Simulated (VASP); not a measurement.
Method: r2SCAN meta-GGA, VASP's PBE PAW potentials (set 64) (plane waves; VASP).

The input files of a VASP run:

POSCAR:
```
SiRh
1
    4.6822055931    -0.0000000000     0.0000000000
   -0.0000000000     4.6822055931     0.0000000000
    0.0000000000    -0.0000000000     4.6822055931
Si Rh
4 4
Direct
  0.1579817460   0.3420182540   0.6579817460
  0.3420182540   0.6579817460   0.1579817460
  0.6579817460   0.1579817460   0.3420182540
  0.8420182540   0.8420182540   0.8420182540
  0.8468029203   0.6531970797   0.3468029203
  0.6531970797   0.3468029203   0.8468029203
  0.3468029203   0.8468029203   0.6531970797
  0.1531970797   0.1531970797   0.1531970797
```

### INCAR
```
SYSTEM = SiRh
PREC = Accurate
ENCUT = 400
EDIFF = 1E-7
NELM = 100
ALGO = Normal
LREAL = .FALSE.
LASPH = .TRUE.
ISMEAR = -5
METAGGA = R2SCAN
LMIXTAU = .TRUE.
LMAXMIX = 4
LWAVE = .FALSE.
LCHARG = .FALSE.
LORBIT = 11
NEDOS = 601
ISIF = 2
```

### KPOINTS
```
K-points
0
G
  7 7 7
0 0 0
```

KPOINTS_OPT:
```
k-points along high-symmetry lines
8
Line-mode
Reciprocal
  0.000000   0.000000   0.000000 ! GAMMA
  0.000000   0.500000   0.000000 ! X

  0.000000   0.500000   0.000000 ! X
  0.500000   0.500000   0.000000 ! M

  0.500000   0.500000   0.000000 ! M
  0.000000   0.000000   0.000000 ! GAMMA

  0.000000   0.000000   0.000000 ! GAMMA
  0.500000   0.500000   0.500000 ! R

  0.500000   0.500000   0.500000 ! R
  0.000000   0.500000   0.000000 ! X

  0.500000   0.500000   0.500000 ! R
  0.500000   0.500000   0.000000 ! M

  0.500000   0.500000   0.000000 ! M
  0.500000   0.000000   0.000000 ! X_1
```

POTCAR, in this order: Si Rh_pv (PBE.64 set). Program: vasp_std.

Output of the run:

File OUTCAR:
```
 ion  position               nearest neighbor table
   1  0.158  0.342  0.658-   6 2.48   7 2.48   8 2.48   7 2.52   6 2.52   8 2.52   5 2.52   2 2.90
                             2 2.90   3 2.90   4 2.90   3 2.90   4 2.90
   2  0.342  0.658  0.158-   5 2.48   8 2.48   7 2.48   5 2.52   8 2.52   7 2.52   6 2.52   1 2.90
                             1 2.90   3 2.90   3 2.90   4 2.90   4 2.90
   3  0.658  0.158  0.342-   5 2.48   8 2.48   6 2.48   5 2.52   8 2.52   6 2.52   7 2.52   1 2.90
                             4 2.90   2 2.90   2 2.90   1 2.90   4 2.90
   4  0.842  0.842  0.842-   6 2.48   7 2.48   5 2.48   6 2.52   7 2.52   5 2.52   8 2.52   2 2.90
                             3 2.90   1 2.90   3 2.90   1 2.90   2 2.90
   5  0.847  0.653  0.347-   2 2.48   3 2.48   4 2.48   3 2.52   2 2.52   4 2.52   1 2.52   8 2.89
                             6 2.89   6 2.89   8 2.89   7 2.89   7 2.89
   6  0.653  0.347  0.847-   1 2.48   4 2.48   3 2.48   1 2.52   4 2.52   3 2.52   2 2.52   8 2.89
                             5 2.89   5 2.89   7 2.89   7 2.89   8 2.89
   7  0.347  0.847  0.653-   1 2.48   4 2.48   2 2.48   1 2.52   4 2.52   2 2.52   3 2.52   8 2.89
                             8 2.89   5 2.89   6 2.89   6 2.89   5 2.89
   8  0.153  0.153  0.153-   2 2.48   3 2.48   1 2.48   2 2.52   3 2.52   1 2.52   4 2.52   5 2.89
                             6 2.89   7 2.89   7 2.89   5 2.89   6 2.89
  LATTYP: Found a simple cubic cell.
 ALAT       =     4.6822055931
 Subroutine PRICEL returns:
 Original cell was already a primitive cell.
 Subroutine GETGRP returns: Found 12 space group operations
The static configuration has the point symmetry C_3 .
 The point group associated with its full space group is T   .
The dynamic configuration has the point symmetry C_3 .
...
```

**OSZICAR**
```
       N       E                     dE             d eps       ncg     rms          rms(c)
DAV:   1     0.642412082509E+03    0.64241E+03   -0.39480E+04  2384   0.151E+03
DAV:   2    -0.122393280730E+03   -0.76481E+03   -0.74250E+03  2307   0.474E+02
DAV:   3    -0.158345105204E+03   -0.35952E+02   -0.35377E+02  2596   0.100E+02
DAV:   4    -0.158975160881E+03   -0.63006E+00   -0.62829E+00  2569   0.131E+01
DAV:   5    -0.158985189454E+03   -0.10029E-01   -0.10026E-01  2663   0.166E+00    0.322E+01
DAV:   6    -0.140975881503E+03    0.18009E+02   -0.30473E+01  2270   0.410E+01    0.874E+00
DAV:   7    -0.137542188704E+03    0.34337E+01   -0.52086E+00  2290   0.164E+01    0.709E+00
DAV:   8    -0.137987674964E+03   -0.44549E+00   -0.50361E-01  2375   0.344E+00    0.288E+00
DAV:   9    -0.137997735858E+03   -0.10061E-01   -0.21284E-01  2400   0.260E+00    0.206E-01
DAV:  10    -0.138035733007E+03   -0.37997E-01   -0.77190E-02  2345   0.140E+00    0.202E-01
DAV:  11    -0.138041756787E+03   -0.60238E-02   -0.34485E-03  2391   0.328E-01    0.122E-01
DAV:  12    -0.138042444675E+03   -0.68789E-03   -0.12485E-03  2415   0.162E-01    0.237E-02
DAV:  13    -0.138042505091E+03   -0.60416E-04   -0.73069E-04  2360   0.171E-01    0.184E-02
DAV:  14    -0.138042672719E+03   -0.16763E-03   -0.11446E-04  2355   0.741E-02    0.962E-03
DAV:  15    -0.138042677657E+03   -0.49373E-05   -0.13508E-05  2518   0.200E-02    0.303E-03
DAV:  16    -0.138042677401E+03    0.25509E-06   -0.35613E-06  2360   0.128E-02    0.142E-03
DAV:  17    -0.138042678227E+03   -0.82591E-06   -0.50398E-07  2191   0.422E-03    0.937E-04
DAV:  18    -0.138042677927E+03    0.30030E-06   -0.72853E-08  1365   0.199E-03    0.215E-04
DAV:  19    -0.138042678051E+03   -0.12342E-06   -0.10540E-08  1345   0.721E-04    0.116E-04
DAV:  20    -0.138042678092E+03   -0.41800E-07   -0.35619E-09  1335   0.354E-04
   1 F= -.13804268E+03 E0= -.13804268E+03  d E =0.000000E+00
       N       E                     dE             ncg
       N       E                     dE             ncg
       N       E                     dE             ncg
```

**OUTCAR**
```
------------------------ aborting loop because EDIFF is reached ----------------------------------------
  FORCE on cell =-STRESS in cart. coord.  units (eV):
  Direction    XX          YY          ZZ          XY          YZ          ZX
  --------------------------------------------------------------------------------------
  Total        0.0092194      0.0092194      0.0092194     -0.0000000      0.0000000      0.0000000
  in kB        0.1438999      0.1438999      0.1438999     -0.0000000      0.0000000      0.0000000
  external PRESSURE =       0.1438999 kB  Pullay stress =       0.0000000 kB
  volume of cell :      102.65
      direct lattice vectors                 reciprocal lattice vectors
     4.682205593  0.000000000  0.000000000     0.213574560  0.000000000  0.000000000
     0.000000000  4.682205593  0.000000000     0.000000000  0.213574560  0.000000000
     0.000000000  0.000000000  4.682205593     0.000000000  0.000000000  0.213574560
 POSITION                                       TOTAL-FORCE (eV/Angst)
 -----------------------------------------------------------------------------------
      0.73970      1.60140      3.08081        -0.007177      0.007177     -0.007177
      1.60140      3.08081      0.73970         0.007177     -0.007177     -0.007177
      3.08081      0.73970      1.60140        -0.007177     -0.007177      0.007177
      3.94250      3.94250      3.94250         0.007177      0.007177      0.007177
      3.96491      3.05840      1.62380         0.005624     -0.005624      0.005624
      3.05840      1.62380      3.96491        -0.005624      0.005624      0.005624
      1.62380      3.96491      3.05840         0.005624      0.005624     -0.005624
      0.71730      0.71730      0.71730        -0.005624     -0.005624     -0.005624
 -----------------------------------------------------------------------------------
    total drift:                               -0.000000     -0.000000     -0.000000
  FREE ENERGIE OF THE ION-ELECTRON SYSTEM (eV)
  ---------------------------------------------------
  free  energy   TOTEN  =      -138.0426780923 eV

  energy  without entropy=     -138.0426780923  energy(sigma->0) =     -138.04267809

 total charge

# of ion       s       p       d       tot
------------------------------------------
    1        0.704   0.848   0.000   1.552
    2        0.704   0.848   0.000   1.552
    3        0.704   0.848   0.000   1.552
    4        0.704   0.848   0.000   1.552
    5        0.377   6.361   7.346  14.084
    6        0.377   6.361   7.346  14.084
    7        0.377   6.361   7.346  14.084
    8        0.377   6.361   7.346  14.084
--------------------------------------------------
tot          4.324  28.835  29.383  62.543
```
(Selected blocks of OUTCAR.)

For a metal the tetrahedron method with Blöchl corrections gives inexact stress and forces.

The structure comes from a computed database's SiRh entry (P2_13); how it stands against other phases isn't given here. It was relaxed first.
